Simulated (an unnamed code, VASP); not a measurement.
# SiSe2 in two plane-wave programs, part 2 of 2

Aim: how closely do two programs agree when they are given the same cell, functional and k mesh? The cell is taken from a series of runs on this material, whose earlier steps may have relaxed, scaled, displaced or heated it; both programs get it as it stands.

VASP 6.6.1 and the unnamed code.

So far: Starting point; VASP: zone-centre phonons, PBE.

## 3. The unnamed code: zone-centre phonons, PBE

Level of this step: the unnamed code beside VASP: Kohn-Sham DFT, plane waves, PBE (unnamed code).

The unnamed code runs on its PAW soft_1 files.

The same cell, functional, mesh and smearing now go to the unnamed code, which takes its cutoff from its data sets.

The input, input.yaml:

```yaml
crystal:
  lattice:
    - [3.5046319767, 0.0, 0.0]
    - [-1.7523159883, 3.0351003227, 0.0]
    - [0.0, 0.0, 30.46]
  atoms:
    - { symbol: Si, position: [0.3333333333, 0.6666666667, 0.3282994091] }
    - { symbol: Se, position: [0.6666666667, 0.3333333333, 0.380428695] }
    - { symbol: Se, position: [0.6666666667, 0.3333333333, 0.2761701232] }
  periodic: [true, true, false]
kpoints:
  mp_grid: { grid: [15, 15, 1] }
hamiltonian:
  xc: pbe
  pseudopotentials: { kind: paw, paw: { folder: soft_1 } }
scf:
  occupations: { method: methfessel_paxton, width: 0.2 }
output:
  eigenvalues: true
phonons:
  method: dfpt
```

On the command line:

```sh
> dft run input.yaml --threads 4 --pin off --max-ram 16384MiB --backend cpu --events-out ev --progress --plain --runs-dir out
```

Numbers of over 12 decimals in the logs are rounded to 6 here.

Output:

```text
Warning: crystal.symmetry: narrowed to the stabiliser of the run's FFT grids — unitary ops 12 → 6. A phonons.method: dfpt run fills in the rows of the dynamical matrix that it does not solve by its symmetry operations, which is exact only for operations that map its FFT grids onto themselves: filled in by any other, the frequencies could depend on the order in which like atoms are typed, or, by more than the grids' own error, on where the crystal sits among the grids' points. Excluded: 6 operations. The run can therefore solve more perturbations, solve them on more k-points, or both, and cost more. [rest of the remark cut]
Engine: dft, aarch64-unknown-linux-gnu
Pseudopotentials: kind: paw
Pseudopotential: Si, paw, valence charge 4, recommended cutoff 420 eV (normal), soft_1/Si.paw
Pseudopotential: Se, paw, valence charge 16, recommended cutoff 420 eV (normal), soft_1/Se.paw
Functional definition: PBE
  parameter kappa = 0.804
  parameter beta = 0.066725
  exchange = pbe_x(kappa = kappa, mu = beta*pi^2/3)
  correlation = pbe_c(beta = beta)
Crystal: 3 atoms, lattice volume = 324.000 Å³
Basis set: ecut = 420 eV, 6299 PW (Γ), exchange–correlation on 48×48×432 points (8 copies of the dense FFT grid, shifted against one another)
Bands: 22, of which v1, the nominal top of the filled ones, is band 18 counted from 1 (17 counted from 0)
Symmetry: 12 space group operations
k-points: 64 of 225 (irreducible under 2 space group operations, time reversal used)
Non-local potential: Si, projectors of the file, l = 0: 2, l = 1: 2, l = 2: 1
Non-local potential: Se, projectors of the file, l = 0: 2, l = 1: 2, l = 2: 3, l = 3: 1
PAW form: soft (Blöchl's): semilocal exchange-correlation on the pseudo side does not see the compensation charge
PAW one-centre angular grid: Si, 110 points (default); XC on 64 Gauss nodes
PAW one-centre angular grid: Se, 590 points (default); XC on 64 Gauss nodes
Initial density: superposition of atomic densities (neutral atoms: chi_scale 0, normalization atom)
Initial wavefunctions: pseudopotential atomic-orbital guess
Functional: x = pbe(κ = 0.804, μ = 0.219515), c = pbe(β = 0.066725)
iter 1 solved again at ethr=1.95e-3 eV; its pass at ethr=3.10e-3 eV (dr2=7.01e-1 eV) is discarded
SCF iter   1: F=—  HF=-11573.908466 eV  |F-HF|=—  |Δ(HF+E_count)|=         —  Δρ=1.40e-2  dr2=7.07e-1  ethr=1.95e-3  ⟨swp⟩=1.2  Hψ=11809  notcnv=0
preconditioner: auto → LDOS  [metal: Δε(μ)=0.026 eV  Ē_g=9.249 eV  σ=0.200 eV  W_gap=0.11  n_scr=18 (ndim 8)  ℏωp=8.3 eV  f_vac=0.763  D(μ)=1.16/eV (n_scr^D=6)  β→1.0]
SCF iter   2: F=—  HF=-11573.762294 eV  |F-HF|=—  |Δ(HF+E_count)|=   1.46e-1  S|Δr|=    0.00e0  Δρ=3.96e-3  dr2=7.61e-2  ethr=1.95e-3  ⟨swp⟩=3.1  Hψ=2672  notcnv=0
SCF iter   3: F=—  HF=-11573.745723 eV  |F-HF|=—  |Δ(HF+E_count)|=   1.66e-2  S|Δr|=    0.00e0  Δρ=1.50e-3  dr2=1.90e-2  ethr=2.11e-4  ⟨swp⟩=4.0  Hψ=4031  notcnv=0
SCF iter   4: F=—  HF=-11573.739895 eV  |F-HF|=—  |Δ(HF+E_count)|=   5.83e-3  S|Δr|=    0.00e0  Δρ=3.15e-4  dr2=6.02e-4  ethr=5.28e-5  ⟨swp⟩=3.5  Hψ=2730  notcnv=0
SCF iter   5: F=—  HF=-11573.739794 eV  |F-HF|=—  |Δ(HF+E_count)|=   1.01e-4  S|Δr|=    0.00e0  Δρ=7.03e-5  dr2=2.78e-5  ethr=1.67e-6  ⟨swp⟩=2.9  Hψ=2833  notcnv=0
SCF iter   6: F=—  HF=-11573.739803 eV  |F-HF|=—  |Δ(HF+E_count)|=   8.91e-6  S|Δr|=    0.00e0  Δρ=2.40e-5  dr2=2.84e-6  ethr=7.71e-8  ⟨swp⟩=3.0  Hψ=2960  notcnv=0
SCF iter   7: F=—  HF=-11573.739835 eV  |F-HF|=—  |Δ(HF+E_count)|=   3.27e-5  S|Δr|=    0.00e0  Δρ=4.87e-6  dr2=1.33e-7  ethr=7.88e-9  ⟨swp⟩=3.0  Hψ=3188  notcnv=0
SCF iter   8: F=—  HF=-11573.739836 eV  |F-HF|=—  |Δ(HF+E_count)|=   1.72e-7  S|Δr|=    0.00e0  Δρ=9.92e-7  dr2=3.47e-9  ethr=3.69e-10  ⟨swp⟩=3.0  Hψ=2982  notcnv=0
SCF iter   9: F=—  HF=-11573.739836 eV  |F-HF|=—  |Δ(HF+E_count)|=   2.00e-8  S|Δr|=    0.00e0  Δρ=1.28e-7  dr2=5.52e-11  ethr=9.63e-12  ⟨swp⟩=4.0  Hψ=3448  notcnv=0
SCF iter  10: F=-11573.739836 eV  HF=-11573.739836 eV  |F-HF|=8.91e-11  |Δ(HF+E_count)|=  6.51e-10  S|Δr|=    0.00e0  Δρ=1.59e-8  dr2=1.64e-12  ethr=1.00e-12  ⟨swp⟩=13.5  Hψ=10302  notcnv=0
SCF 1 converged in 10 iterations: F = -11573.739836 eV  dr2 = 1.64e-12
  greatest PAW one-centre occupation: 1.000 electrons in one spin orbital (limit 2), on the Se atom at site 2 (counted from 0), in its partial waves of l = 2
DFPT response loops at Γ: preconditioner auto → none (partly filled bands, converged f_vac=0.766); β = 0.50; Broyden in place of MSR1
SCF converged after 10 iterations
Stability not checked: this state was not tested for a lower state beside it, because cold or Methfessel-Paxton smearing, or corrected tetrahedra, fill the levels in a way that the test cannot read (fill_not_monotonic; see scf.lower_state_search)
Free energy (F): -11573.739836 eV
Harris-Foulkes:  -11573.739836 eV  (|F-HF|=8.91e-11)
Internal energy: -11573.738098 eV  (E = F + TS)
E sigma→0 (E₀):  -11573.739401 eV
Entropy (-TS):   -0.001737 eV (-0.579 meV/atom)
Fermi energy:    -5.359360 eV
--- Per-component energies (eV) ---
  E_band       = -1238.413763
  E_kinetic    = 260.990469
  E_local      = -69519.205528  (includes V_loc(G=0)·N_el)
  E_nonlocal   = -687.622725
  E_hartree    = 34656.401624
  E_xc         = -225.621717
  E_vxc        = -227.197467  (∫ρ·V_xc dr)
  E_paw        = -4771.422858  (= ΣΔE_a)
  E_vpaw       = -378.181114  (= ΣTr[D̂ρ^β])
  E_aug_tail   = -0.000755  (compensation charges beyond the density's cutoff)
  E_ewald      = 28712.743392
  E_smearing   = -0.001737  (= −TS)
  E_closure    = -0.000000  (closes the sum)
  Σ components = -11573.739836   (vs F -11573.739836, Δ=0.00e0)
--- Band table (eV; the first three rows and the last of 64) ---
  k-point 0: bands = [... 14 lower, -6.4410, -6.4410, -5.0406, -5.0406, -4.4776, -2.0324, -2.0324, -1.4527]
  k-point 1: bands = [... 14 lower, -7.0362, -6.5604, -5.4345, -5.1110, -4.0603, -2.1532, -1.8776, -1.1626]
  k-point 2: bands = [... 14 lower, -7.5360, -6.8581, -6.2475, -5.2991, -3.7217, -2.2430, -1.5029, -0.6801]
  k-point 63: bands = [... 14 lower, -9.7658, -9.5476, -7.4818, -6.0603, -4.4047, -2.4160, -0.8337, -0.2289]
--- Phonons (Γ-DFPT): 6 representative perturbations + reference, on 64 of 225 k-points (Σ response iterations 24) ---
  ASR residual: 1.625e-5 → 0.000e0 eV/Å²; symmetrization residual: 3.691e-6 eV/Å²
  The last average, over the group as it would stand without the narrowing to the FFT grids, took up to 9.789e-7 eV/Å² of the zone centre's force constants
  ASR residual per site (eV/Å²): 1.62e-5 1.45e-5 1.20e-5
  Γ frequencies (cm⁻¹): -118.03 -118.03 0.00 0.00 0.00 185.14 185.14 223.60 354.39
  non-analytic LO–TO correction: not included (Born effective charges unavailable; polar crystals: no LO–TO splitting at Γ)
```

Run time: 88 s. Hardware: 4 threads of Arm Neoverse V1, shared host; peak memory 1.8 GiB.

## 4. Side by side

Known differences besides the potentials themselves: the unnamed code cuts the interaction across the vacuum, VASP repeats the sheet without a dipole correction; the data sets hold 36 valence electrons in the unnamed code (on its PAW soft_1 files) and 16 in VASP; the cutoff is 420 eV in the unnamed code and 500 eV in VASP. Total energies have different zeros and are not compared.

Compared:

| quantity | unnamed code | VASP | difference |
| --- | --- | --- | --- |
| optical mode 1 to 2 (imaginary, printed as negative) (cm⁻¹) | -118.0 | -118.2 | +0.2 |
| optical mode 3 to 4 (cm⁻¹) | 185.1 | 186.2 | -0.55 % |
| optical mode 5 (cm⁻¹) | 223.6 | 224.2 | -0.28 % |
| optical mode 6 (cm⁻¹) | 354.4 | 354.1 | +0.08 % |

Modes are paired by rising frequency, not by their patterns, so a pair may set unlike modes beside each other; they are those without the splitting of longitudinal modes. Where the cell holds vacuum, a pressure given here is an average over it and none of the material.

## 5. Summary of results

| Item | Value |
| --- | --- |
| r.m.s. difference of the optical zone-centre modes, each program's sorted by frequency (zone-centre phonons, PBE) | 0.66 cm⁻¹ |
| difference in optical mode 3 to 4 (zone-centre phonons, PBE) | -0.6 % |

**Reading.** The r.m.s. difference of the optical zone-centre modes, each program's sorted by frequency is 0.66 cm⁻¹ (zone-centre phonons, PBE). The data sets hold unlike numbers of valence electrons (36 in the unnamed code and 16 in VASP), so part of the differences may come from the potentials. Among the rows given in per cent, the largest difference of the zone-centre phonons, PBE pair is in optical mode 3 to 4, -0.6 %. Such differences can come from data sets, numerical settings and the points named under the comparisons, not from the functional's error against experiment.

[Lines on the potential files, build, host, timing and source positions are cut from VASP's logs without a mark.]

[Logs are printed without paths, hosts, clocks, repeated set-up lines and the standing remarks that a program may print on its own settings, such as how far it seeks lower states.]

[Hosts, paths, dates, database ids (printed as entryN), source tags and the programs' standing remarks are cut or masked in the printed files.]

[VASP runs that did not converge can be left out without a line of their own.]
